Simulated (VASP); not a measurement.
VASP runs on TaS2 (space group R-3m) share one base input (PBEsol GGA, plane waves, VASP's PBE PAW potentials (set 64)) and change the settings named in each case.

**KPOINTS**
```
Automatic mesh
0
Gamma
8 8 8
0 0 0
```

**POSCAR**
```
TaS2
1
    1.6917200000     0.9767150000     6.3514130000
   -1.6917200000     0.9767150000     6.3514130000
    0.0000000000    -1.9534300000     6.3514130000
Ta S
1 2
Direct
  0.0000000000   0.0000000000   0.0000000000
  0.7461270000   0.7461270000   0.7461270000
  0.2538730000   0.2538730000   0.2538730000
```

INCAR:
```
# general
SYSTEM =TaS2
PREC   =Accurate
ENCUT  =300   # plane-wave cut-off (eV)
LREAL  =.FALSE.
LASPH  =.TRUE.

# electronic loop
EDIFF  =1E-6
NELM   =100   # most electronic steps
ALGO   =Normal
LMAXMIX=6

# smearing
ISMEAR =0   # Gaussian
SIGMA  =0.1

# functional
GGA    =PS

# ions
ISIF   =2   # forces and stress, cell fixed

# output
LWAVE  =.FALSE.
LCHARG =.FALSE.
```

POTCAR, in this order: Ta_pv S (PBE.64 set). Program: vasp_std.

```csv
change,E (eV/atom),P (GPa),−TS (eV)
base run,-8.1658,-2.91,-0.0120
"GGA removed, POTCAR Ta_pv S (LDA.64 set)",-8.4509,-5.32,-0.0126
"GGA_COMPAT = .FALSE., LNONCOLLINEAR = .TRUE., LSORBIT = .TRUE., MAGMOM = 0.0 0.0 0.0 0.0 0.0 0.0 0.0 0.0 0.0, program vasp_ncl",-8.3900,-2.82,-0.0128
KPOINTS 5×5×5 Γ-centred mesh,-8.1808,-2.78,-0.0039
"LDAU = .TRUE., LDAUJ = 0 0, LDAUL = 2 -1, LDAUTYPE = 2, LDAUU = 2.0 0",-7.5842,-1.12,-0.0103
```
 Energies of different potentials or functionals have different zeros. At this cut-off the stress carries a Pulay error, which pulls relaxed volumes low.

The structure comes from a computed database's TaS2 entry; how it stands against other phases isn't given here. The cell was not relaxed at this level. The electron count is odd and the run is not spin-polarised, which forces a metal.
